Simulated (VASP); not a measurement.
A convergence study with VASP on CeO2 (fluorite): one setting is varied, all else stays as given below, so the limit is that of these other settings. The cell's lengths are 1 % over those of the tabulated start and one atom is moved, so it is off equilibrium.

```
CELL_PARAMETERS angstrom
      0.00000     2.73205     2.73205
      2.73205     0.00000     2.73205
      2.73205     2.73205     0.00000
ATOMIC_POSITIONS crystal
  Ce 0.00000 0.00000 0.00000
  O  0.25000 0.25000 0.25000
  O  0.73891 0.76109 0.76109
```

All values below come from PBE GGA, VASP's PBE PAW potentials (set 64) (plane waves; VASP). The tightest run used: 1000 eV cut-off, 8×8×8 Γ-centred mesh, Gaussian smearing of 0.050 eV, potentials Ce O.

Gaps are read on the run's mesh, which can miss a band edge.

```json
[
 {"setting": "ENCUT = 250", "E (eV/atom)": "-8.9516", "pressure (GPa)": "-83.51", "largest force (eV/Å)": "0.406", "gap on the mesh (eV)": "1.899", "plane waves": "380"},
 {"setting": "ENCUT = 300", "E (eV/atom)": "-8.8291", "pressure (GPa)": "-36.80", "largest force (eV/Å)": "0.361", "gap on the mesh (eV)": "1.869", "plane waves": "531"},
 {"setting": "ENCUT = 350", "E (eV/atom)": "-8.7696", "pressure (GPa)": "-14.75", "largest force (eV/Å)": "0.400", "gap on the mesh (eV)": "1.851", "plane waves": "620"},
 {"setting": "ENCUT = 400", "E (eV/atom)": "-8.7543", "pressure (GPa)": "-4.78", "largest force (eV/Å)": "0.414", "gap on the mesh (eV)": "1.850", "plane waves": "754"},
 {"setting": "ENCUT = 450", "E (eV/atom)": "-8.7428", "pressure (GPa)": "-1.13", "largest force (eV/Å)": "0.409", "gap on the mesh (eV)": "1.846", "plane waves": "905"}
]
```

Question: These are the cheaper rows. Estimate the results at ENCUT = 1000, and how far the last row shown lies from them.

Answer: 
```csv
quantity,tightest run,last row shown is off by
E (eV/atom),-8.7414,-0.0014
pressure (GPa),0.28,-1.41
largest force (eV/Å),0.407,0.002
gap on the mesh (eV),1.845,0.002
```

Left out are rungs that failed or repeat a setting and relaxations that didn't move; long series are thinned to 24 rows.

The compound is CeO2 in the fluorite structure. The cell was not relaxed at this level, it is distorted from the ideal structure. The run is not spin-polarised, so no magnetic state was tried.
